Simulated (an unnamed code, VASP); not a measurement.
# GeCl2 in two plane-wave programs, part 2 of 3

One calculation is typed for both programs; each brings its own data sets. How far apart do they land? The cell is generated by rule, not measured, and may not be a known phase. The cell is taken from a series of runs on this material, whose earlier steps may have relaxed, scaled, displaced or heated it; both programs get it as it stands.

VASP 6.6.1 and the unnamed code.

So far: The structure; VASP: zone-centre phonons, PBEsol.

### Step 2. VASP: zone-centre phonons, PBEsol (continued)

Level of this step: PBEsol; plane waves and PAW (Ge_d, Cl); invented cell (VASP).

From OUTCAR (step 2):

```text
ion  position               nearest neighbor table
   1  0.153  0.847  0.250-   3 2.53   4 2.53   5 2.53   6 2.53
   2  0.847  0.153  0.750-   3 2.53   4 2.53   5 2.53   6 2.53
   3  0.237  0.237  0.500-   1 2.53   2 2.53
   4  0.763  0.763  0.000-   1 2.53   2 2.53
   5  0.237  0.237  0.000-   1 2.53   2 2.53
   6  0.763  0.763  0.500-   1 2.53   2 2.53

  LATTYP: Found a base centered orthorhombic cell.
 ALAT       =     6.7850391192
 B/A-ratio  =     1.0471450539
 C/A-ratio  =     0.9616482305

 Subroutine GETGRP returns: Found  8 space group operations
 (whereof  4 operations were pure point group operations)

The static configuration has the point symmetry C_2h.
 The point group associated with its full space group is D_2h.

 Found     21 irreducible k-points:

   k-points           NKPTS =     21   k-points in BZ     NKDIM =     21   number of bands    NBANDS=     34

   dimension x,y,z NGX =    36 NGY =   36 NGZ =   48
   dimension x,y,z NGXF=    72 NGYF=   72 NGZF=   96

   ENCUT  =  500.0 eV  36.75 Ry    6.06 a.u.   8.96  8.96 11.90*2*pi/ulx,y,z

   NELECT =      56.0000    total number of electrons

 k-points in reciprocal lattice and weights: Automatic mesh
   0.00000000  0.00000000  0.00000000       0.016
   0.25000000 -0.00000000  0.00000000       0.062
   0.50000000 -0.00000000  0.00000000       0.031
   0.25000000  0.25000000  0.00000000       0.031
   0.50000000  0.25000000  0.00000000       0.062
  -0.25000000  0.25000000  0.00000000       0.031
   0.50000000  0.50000000  0.00000000       0.016
   0.00000000  0.00000000  0.25000000       0.031
   0.25000000 -0.00000000  0.25000000       0.125
[...]
-0.25000000  0.25000000  0.50000000       0.031
   0.50000000  0.50000000  0.50000000       0.016

 average (electrostatic) potential at core
       1 -77.1486       2 -77.1486       3 -93.4812       4 -93.4812       5 -93.4812
       6 -93.4812

  Total       -0.0392273     -0.0550269     -0.0451842      0.0000000     -0.0000000      0.0000000
  in kB       -0.3996215     -0.5605770     -0.4603069      0.0000000     -0.0000000      0.0000000
  external PRESSURE =      -0.4735018 kB  Pullay stress =       0.0000000 kB

  energy-cutoff  :      500.00
  volume of cell :      157.27
      direct lattice vectors                 reciprocal lattice vectors
     3.392519560 -3.552460077  0.000000000     0.147383085 -0.140747535  0.000000000
     3.392519560  3.552460077  0.000000000     0.147383085  0.140747535  0.000000000
     0.000000000  0.000000000  6.524820863     0.000000000  0.000000000  0.153260913

 POSITION                                       TOTAL-FORCE (eV/Angst)
 -----------------------------------------------------------------------------------
      3.39252      2.46559      1.63121         0.000000     -0.006566     -0.000000
[...]
2     0.00000    -0.92600    -0.42317
    3     0.00000    -1.04644    -2.07005

 Eigenvectors and eigenvalues of the dynamical matrix
 ----------------------------------------------------

   1 f  =    7.993184 THz    50.222654 2PiTHz  266.623907 cm-1    33.057136 meV
             X         Y         Z           dx          dy          dz
      3.392520  2.465591  1.631205    -0.000000    0.287393    0.000000
      3.392520 -2.465591  4.893616    -0.000000    0.287393   -0.000000
      1.604830  0.000000  3.262410    -0.000000   -0.205864   -0.407827
      5.180210  0.000000  0.000000    -0.000000   -0.205864    0.407827
      1.604830  0.000000  0.000000     0.000000   -0.205864    0.407827
      5.180210  0.000000  3.262410     0.000000   -0.205864   -0.407827

   2 f  =    7.095280 THz    44.580959 2PiTHz  236.673066 cm-1    29.343707 meV
             X         Y         Z           dx          dy          dz
      3.392520  2.465591  1.631205    -0.000000    0.000000   -0.414159
      3.392520 -2.465591  4.893616    -0.000000   -0.000000    0.414159
      1.604830  0.000000  3.262410     0.405261    0.000000    0.000000
      5.180210  0.000000  0.000000     0.405261   -0.000000    0.000000
      1.604830  0.000000  0.000000    -0.405261   -0.000000    0.000000
      5.180210  0.000000  3.262410    -0.405261    0.000000   -0.000000

   3 f  =    6.808495 THz    42.779034 2PiTHz  227.106936 cm-1    28.157659 meV
             X         Y         Z           dx          dy          dz
      3.392520  2.465591  1.631205     0.000000    0.213106    0.000000
      3.392520 -2.465591  4.893616    -0.000000   -0.213106   -0.000000
      1.604830  0.000000  3.262410    -0.476752   -0.000000   -0.000000
      5.180210  0.000000  0.000000     0.476752   -0.000000   -0.000000
      1.604830  0.000000  0.000000    -0.476752    0.000000   -0.000000
      5.180210  0.000000  3.262410     0.476752    0.000000    0.000000

   4 f  =    5.760194 THz    36.192369 2PiTHz  192.139405 cm-1    23.822239 meV
             X         Y         Z           dx          dy          dz
      3.392520  2.465591  1.631205    -0.497057    0.000000    0.000000
      3.392520 -2.465591  4.893616    -0.497057   -0.000000   -0.000000
      1.604830  0.000000  3.262410     0.355622    0.000000    0.000000
      5.180210  0.000000  0.000000     0.355622    0.000000   -0.000000
      1.604830  0.000000  0.000000     0.355622   -0.000000    0.000000
      5.180210  0.000000  3.262410     0.355622   -0.000000   -0.000000

   5 f  =    5.706537 THz    35.855226 2PiTHz  190.349569 cm-1    23.600328 meV
             X         Y         Z           dx          dy          dz
      3.392520  2.465591  1.631205     0.000000    0.000000   -0.000000
      3.392520 -2.465591  4.893616     0.000000   -0.000000    0.000000
      1.604830  0.000000  3.262410    -0.000000    0.429363    0.256218
      5.180210  0.000000  0.000000    -0.000000    0.429363   -0.256218
      1.604830  0.000000  0.000000    -0.000000   -0.429363    0.256218
      5.180210  0.000000  3.262410    -0.000000   -0.429363   -0.256218

   6 f  =    5.344597 THz    33.581093 2PiTHz  178.276566 cm-1    22.103467 meV
             X         Y         Z           dx          dy          dz
      3.392520  2.465591  1.631205    -0.017984    0.000000    0.000000
      3.392520 -2.465591  4.893616     0.017984   -0.000000   -0.000000
      1.604830  0.000000  3.262410     0.000000    0.052227    0.497102
      5.180210  0.000000  0.000000     0.000000   -0.052227    0.497102
      1.604830  0.000000  0.000000     0.000000    0.052227   -0.497102
      5.180210  0.000000  3.262410     0.000000   -0.052227   -0.497102

   7 f  =    4.445956 THz    27.934768 2PiTHz  148.301141 cm-1    18.386990 meV
             X         Y         Z           dx          dy          dz
      3.392520  2.465591  1.631205    -0.000000    0.404696    0.000000
      3.392520 -2.465591  4.893616    -0.000000    0.404696   -0.000000
      1.604830  0.000000  3.262410     0.000000   -0.290574    0.289270
      5.180210  0.000000  0.000000     0.000000   -0.290574   -0.289270
      1.604830  0.000000  0.000000    -0.000000   -0.290574   -0.289270
      5.180210  0.000000  3.262410    -0.000000   -0.290574    0.289270

   8 f  =    4.329744 THz    27.204585 2PiTHz  144.424722 cm-1    17.906375 meV
             X         Y         Z           dx          dy          dz
      3.392520  2.465591  1.631205     0.000000   -0.000000    0.573125
      3.392520 -2.465591  4.893616     0.000000   -0.000000   -0.573125
      1.604830  0.000000  3.262410     0.292854    0.000000   -0.000000
      5.180210  0.000000  0.000000     0.292854    0.000000    0.000000
      1.604830  0.000000  0.000000    -0.292854    0.000000    0.000000
      5.180210  0.000000  3.262410    -0.292854    0.000000   -0.000000

   9 f  =    3.814140 THz    23.964950 2PiTHz  127.226024 cm-1    15.774009 meV
             X         Y         Z           dx          dy          dz
      3.392520  2.465591  1.631205     0.000000   -0.000000    0.000000
      3.392520 -2.465591  4.893616     0.000000    0.000000   -0.000000
      1.604830  0.000000  3.262410     0.500000    0.000000   -0.000000
      5.180210  0.000000  0.000000    -0.500000   -0.000000   -0.000000
      1.604830  0.000000  0.000000    -0.500000    0.000000    0.000000
      5.180210  0.000000  3.262410     0.500000   -0.000000   -0.000000

  10 f  =    3.301855 THz    20.746165 2PiTHz  110.138018 cm-1    13.655368 meV
             X         Y         Z           dx          dy          dz
      3.392520  2.465591  1.631205    -0.002497   -0.000000    0.000000
      3.392520 -2.465591  4.893616     0.002497    0.000000    0.000000
      1.604830  0.000000  3.262410    -0.000000    0.497255   -0.052289
      5.180210  0.000000  0.000000     0.000000   -0.497255   -0.052289
      1.604830  0.000000  0.000000    -0.000000    0.497255    0.052289
      5.180210  0.000000  3.262410     0.000000   -0.497255    0.052289

  11 f  =    3.275867 THz    20.582881 2PiTHz  109.271170 cm-1    13.547892 meV
             X         Y         Z           dx          dy          dz
      3.392520  2.465591  1.631205     0.000000   -0.674230   -0.000000
      3.392520 -2.465591  4.893616    -0.000000    0.674230   -0.000000
      1.604830  0.000000  3.262410    -0.150689   -0.000000    0.000000
      5.180210  0.000000  0.000000     0.150689    0.000000    0.000000
      1.604830  0.000000  0.000000    -0.150689   -0.000000   -0.000000
      5.180210  0.000000  3.262410     0.150689    0.000000   -0.000000

  12 f  =    1.369242 THz     8.603202 2PiTHz   45.673004 cm-1     5.662728 meV
             X         Y         Z           dx          dy          dz
      3.392520  2.465591  1.631205     0.000000    0.000000   -0.447267
      3.392520 -2.465591  4.893616    -0.000000    0.000000   -0.447267
      1.604830  0.000000  3.262410     0.000000    0.145703    0.358813
      5.180210  0.000000  0.000000    -0.000000   -0.145703    0.358813
      1.604830  0.000000  0.000000    -0.000000   -0.145703    0.358813
      5.180210  0.000000  3.262410     0.000000    0.145703    0.358813

  13 f  =    1.026756 THz     6.451297 2PiTHz   34.248885 cm-1     4.246319 meV
             X         Y         Z           dx          dy          dz
      3.392520  2.465591  1.631205    -0.706874    0.000000   -0.000000
      3.392520 -2.465591  4.893616     0.706874    0.000000   -0.000000
      1.604830  0.000000  3.262410    -0.000000   -0.003085   -0.012463
      5.180210  0.000000  0.000000    -0.000000    0.003085   -0.012463
      1.604830  0.000000  0.000000    -0.000000   -0.003085    0.012463
      5.180210  0.000000  3.262410    -0.000000    0.003085    0.012463
    [... 43 further lines ...]
      1.604830  0.000000  0.000000    -0.000000    0.256218    0.429363
      5.180210  0.000000  3.262410    -0.000000    0.256218   -0.429363

 MACROSCOPIC STATIC DIELECTRIC TENSOR IONIC CONTRIBUTION
 ------------------------------------------------------
           3.742748     0.000000    -0.000000
           0.000000     1.671915     0.000000
          -0.000000     0.000000   193.184629
 ------------------------------------------------------

 ELASTIC MODULI CONTR FROM IONIC RELAXATION (kBar)
 Direction    XX          YY          ZZ          XY          YZ          ZX
 --------------------------------------------------------------------------------
 XX        -609.0478   -211.8234   -213.0504      0.0000      0.0000     -0.0000
 YY        -211.8234   -234.4898   -187.0753     -0.0000      0.0000     -0.0000
 ZZ        -213.0504   -187.0753   -153.8953     -0.0000      0.0000     -0.0000
 XY           0.0000     -0.0000     -0.0000   -193.4882      0.0000      0.0000
 YZ           0.0000     -0.0000     -0.0000      0.0000   -112.5154      0.0000
 ZX          -0.0000     -0.0000     -0.0000     -0.0000     -0.0000   -152.1403
 --------------------------------------------------------------------------------

 PIEZOELECTRIC TENSOR IONIC CONTR  for field in x, y, z        (C/m^2)
          XX          YY          ZZ          XY          YZ          ZX
  --------------------------------------------------------------------------------
  x     0.00000     0.00000     0.00000    -0.00000    -0.00000    -0.00000
  y    -0.00000    -0.00000    -0.00000    -0.00000     0.00000     0.00000
  z     0.00000    -0.00000    -0.00000    -0.00000    -0.00000     0.00000
```

[end of part 2 of 3]

[Lines on the potential files, build, host, timing and source positions are cut from VASP's logs without a mark.]

[Logs are printed without paths, hosts, clocks, repeated set-up lines and the standing remarks that a program may print on its own settings, such as how far it seeks lower states.]

[Hosts, paths, dates, database ids (printed as entryN), source tags and the programs' standing remarks are cut or masked in the printed files.]

[VASP runs that did not converge can be left out without a line of their own.]
